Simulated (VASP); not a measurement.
All values below come from LDA (Ceperley-Alder, Perdew-Zunger), VASP's LDA PAW potentials (set 64) (plane waves; VASP 6.6.1). For the first row: Settings: 400 eV cut-off, 12×12×12 Γ-centred mesh, tetrahedra with Blöchl corrections, potentials Sc_sv Al.

| system | energy (eV/atom) |
|---|---|
| ScAl$_{3}$ (space group I4/mmm) | -5.2174 |
| Sc (hcp) | -6.7244 |
| Al (fcc) | -4.1921 |

The ScAl$_{3}$ cell is the tetragonal D0$_{22}$-type structure, not the cubic L1$_{2}$ structure in which the compound is found. The references are the elements' solids at the same level; no temperature or zero-point terms are added.

Q: What is the formation energy per atom of ScAl3 in this tetragonal structure?

A: The references average (1×(-6.7244) + 3×(-4.1921))/4 = -4.8252 eV, so the formation energy is -5.2174 − (-4.8252) = -0.392 eV/atom.
